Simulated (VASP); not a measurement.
A convergence study with VASP on InN (space group no. 186 when undisturbed): a few settings are varied, all else stays as given below, so the limit is that of these other settings. One atom is moved off its site, so that forces are finite.

```yaml
crystal:
  lattice:
    - [1.76115, -3.05040, 0.00000]
    - [1.76115, 3.05040, 0.00000]
    - [0.00000, 0.00000, 5.67150]
  atoms:
    - { symbol: In, position: [0.66667, 0.33333, 0.50882] }
    - { symbol: In, position: [0.33333, 0.66667, 0.00000] }
    - { symbol: N, position: [0.66667, 0.33333, 0.87900] }
    - { symbol: N, position: [0.33333, 0.66667, 0.37900] }
```

Computed with PBE GGA, VASP's PBE PAW potentials (set 64) (plane waves; VASP). The last row used: 400 eV cut-off, 17×17×9 Γ-centred mesh shifted by (0.5, 0.5, 0.5), Fermi-Dirac smearing of 0.050 eV, potentials In_d N.

| setting | E (eV/atom) | pressure (GPa) | largest force (eV/Å) | irreducible k-points |
|---|---|---|---|---|
| 2×2×1 mesh | -5.3155 | 5.69 | 0.789 | 2 |
| 3×3×2 mesh | -5.3465 | 5.24 | 0.943 | 6 |
| 4×4×2 mesh | -5.3327 | 5.32 | 0.936 | 10 |
| 4×4×3 mesh | -5.3340 | 5.31 | 0.932 | 16 |
| 5×5×3 mesh | -5.3310 | 5.34 | 0.930 | 24 |
| 6×6×3 mesh | -5.3303 | 5.34 | 0.930 | 33 |
| 6×6×4 mesh | -5.3299 | 5.35 | 0.929 | 42 |
| 7×7×4 mesh | -5.3297 | 5.35 | 0.929 | 56 |
| 8×8×4 mesh | -5.3294 | 5.34 | 0.929 | 72 |
| 8×8×5 mesh | -5.3294 | 5.35 | 0.928 | 92 |
| 9×9×5 mesh | -5.3295 | 5.35 | 0.928 | 115 |
| 10×10×6 mesh | -5.3293 | 5.34 | 0.928 | 165 |
| 11×11×6 mesh | -5.3294 | 5.35 | 0.928 | 198 |
| 13×13×7 mesh | -5.3293 | 5.35 | 0.928 | 322 |
| 14×14×8 mesh | -5.3294 | 5.35 | 0.928 | 420 |
| 15×15×9 mesh | -5.3293 | 5.35 | 0.928 | 544 |
| 17×17×9 mesh | -5.3294 | 5.35 | 0.928 | 693 |

Left out are rungs that failed or repeat a setting and relaxations that didn't move; long series are thinned to 24 rows.

The structure is a typed InN crystal (space group no. 186). The cell was not relaxed at this level, it is distorted from the ideal structure.
